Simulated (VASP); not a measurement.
OSZICAR of a VASP run on GeO$_{2}$ (space group P3_121):

### OSZICAR
```
       N       E                     dE             d eps       ncg     rms          rms(c)
DAV:   1     0.102634248835E+04    0.10263E+04   -0.33027E+04  3338   0.361E+03
DAV:   2     0.131290238722E+03   -0.89505E+03   -0.85603E+03  2736   0.100E+03
DAV:   3    -0.519830313420E+02   -0.18327E+03   -0.18080E+03  2728   0.256E+02
DAV:   4    -0.665597794993E+02   -0.14577E+02   -0.14498E+02  3112   0.887E+01
DAV:   5    -0.669449687023E+02   -0.38519E+00   -0.38439E+00  3040   0.138E+01    0.192E+01
DAV:   6    -0.575429367723E+02    0.94020E+01   -0.35413E+01  4054   0.978E+01    0.661E+00
DAV:   7    -0.577048296930E+02   -0.16189E+00   -0.36726E+00  2796   0.923E+00    0.402E+00
DAV:   8    -0.576676989835E+02    0.37131E-01   -0.47611E-01  3658   0.917E+00    0.988E-01
DAV:   9    -0.576448682937E+02    0.22831E-01   -0.17411E-01  3914   0.568E+00    0.238E-01
DAV:  10    -0.576462777027E+02   -0.14094E-02   -0.12336E-02  2882   0.779E-01    0.978E-02
DAV:  11    -0.576465792780E+02   -0.30158E-03   -0.61309E-04  3730   0.212E-01    0.376E-02
DAV:  12    -0.576465864932E+02   -0.72152E-05   -0.32312E-05  3336   0.121E-01    0.171E-02
DAV:  13    -0.576465899210E+02   -0.34279E-05   -0.37109E-05  4074   0.807E-02    0.416E-03
DAV:  14    -0.576465898535E+02    0.67499E-07   -0.84152E-06  3030   0.397E-02
   1 F= -.57646590E+02 E0= -.57646590E+02  d E =-.763656E-18
```

**Question.** Which electronic solver shows in the log?

**Answer.** It is blocked Davidson (ALGO = Normal, or the opening steps of other solvers). The INCAR had ALGO = Normal.

**Question.** Can the final energy be trusted as converged?

**Answer.** Self-consistency was reached. It stopped with EDIFF = 1E-6, NELM = 100 (PBE GGA, plane waves, VASP's PBE PAW potentials (set 64)).

The structure comes from a computed database's GeO2 entry; how it stands against other phases isn't given here. The cell was not relaxed at this level.
